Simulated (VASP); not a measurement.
Computed with PBE GGA, VASP's PBE PAW potentials (set 64) (plane waves; VASP).

A VASP calculation is set up with these files.

**INCAR**
```
SYSTEM = Mg2Sn
PREC = Accurate; ENCUT = 500; LREAL = .False.
LASPH = .True.
EDIFF = 1E-6; NELM = 100; ALGO = Normal
LMAXMIX = 4
ISMEAR = 1; SIGMA = 0.1
GGA = PE
IBRION = 2; NSW = 40; ISIF = 3
EDIFFG = -0.02; PSTRESS = 450
LWAVE = .False.; LCHARG = .False.
```

File KPOINTS:
```
K-points
0
gamma
  9 9 9
0 0 0
```

POSCAR:
```
Mg2Sn
1
   -0.0000000000     2.9416536286     2.9416536286
    2.9416536286    -0.0000000000     2.9416536286
    2.9416536286     2.9416536286    -0.0000000000
Mg Sn
2 1
Direct
  0.2500000000   0.2500000000   0.2500000000
  0.7500000000   0.7500000000   0.7500000000
  0.0000000000   0.0000000000   0.0000000000
```

POTCAR, in this order: Mg Sn_d (PBE.64 set). Program: vasp_std.

Output of the run:

OSZICAR:
```
       N       E                     dE             d eps       ncg     rms          rms(c)
DAV:   1     0.994559529006E+02    0.99456E+02   -0.87653E+03   915   0.162E+03
DAV:   2     0.229894565978E+01   -0.97157E+02   -0.95159E+02   935   0.349E+02
DAV:   3    -0.490240109982E+01   -0.72013E+01   -0.71029E+01  1175   0.877E+01
DAV:   4    -0.506003656056E+01   -0.15764E+00   -0.15760E+00  1035   0.142E+01
DAV:   5    -0.506635210659E+01   -0.63155E-02   -0.63154E-02  1280   0.266E+00    0.460E+00
DAV:   6    -0.483243256487E+01    0.23392E+00   -0.13513E-01  1030   0.220E+00    0.270E+00
DAV:   7    -0.473834338466E+01    0.94089E-01   -0.16968E-01  1030   0.380E+00    0.393E-01
DAV:   8    -0.473884032246E+01   -0.49694E-03   -0.71105E-03  1105   0.961E-01    0.161E-01
DAV:   9    -0.473898976635E+01   -0.14944E-03   -0.31636E-04  1080   0.178E-01    0.232E-02
DAV:  10    -0.473898418737E+01    0.55790E-05   -0.16019E-05  1166   0.657E-02    0.616E-03
DAV:  11    -0.473898229902E+01    0.18883E-05   -0.32360E-06  1020   0.129E-02    0.327E-03
DAV:  12    -0.473898191541E+01    0.38361E-06   -0.19891E-07   640   0.741E-03
   1 F= 0.95600465E+01 E0= 0.95602219E+01  d E =0.956005E+01
```

OUTCAR:
```
------------------------ aborting loop because EDIFF is reached ----------------------------------------
  FORCE on cell =-STRESS in cart. coord.  units (eV):
  Direction    XX          YY          ZZ          XY          YZ          ZX
  --------------------------------------------------------------------------------------
  Total       14.2541085     14.2541085     14.2541085     -0.0000000     -0.0000000      0.0000000
  in kB      448.5863387    448.5863387    448.5863387     -0.0000000     -0.0000000      0.0000000
  external PRESSURE =      -1.4136613 kB  Pullay stress =     450.0000000 kB
  volume of cell :       50.91
      direct lattice vectors                 reciprocal lattice vectors
     0.000000000  2.941653629  2.941653629    -0.169972425  0.169972425  0.169972425
     2.941653629  0.000000000  2.941653629     0.169972425 -0.169972425  0.169972425
     2.941653629  2.941653629  0.000000000     0.169972425  0.169972425 -0.169972425
  FREE ENERGIE OF THE ION-ELECTRON SYSTEM (eV)
  ---------------------------------------------------
  free  energy   TOTEN  =        -4.7389819154 eV

  energy  without entropy=       -4.7384557204  energy(sigma->0) =       -4.73880652
  enthalpy is  TOTEN    =         9.5600465396 eV   P V=       14.2990284550

 reached required accuracy - stopping structural energy minimisation
```
(Selected blocks of OUTCAR.)

The compound is Mg2Sn in the antifluorite structure. It was relaxed first under an external pressure of 45 GPa.
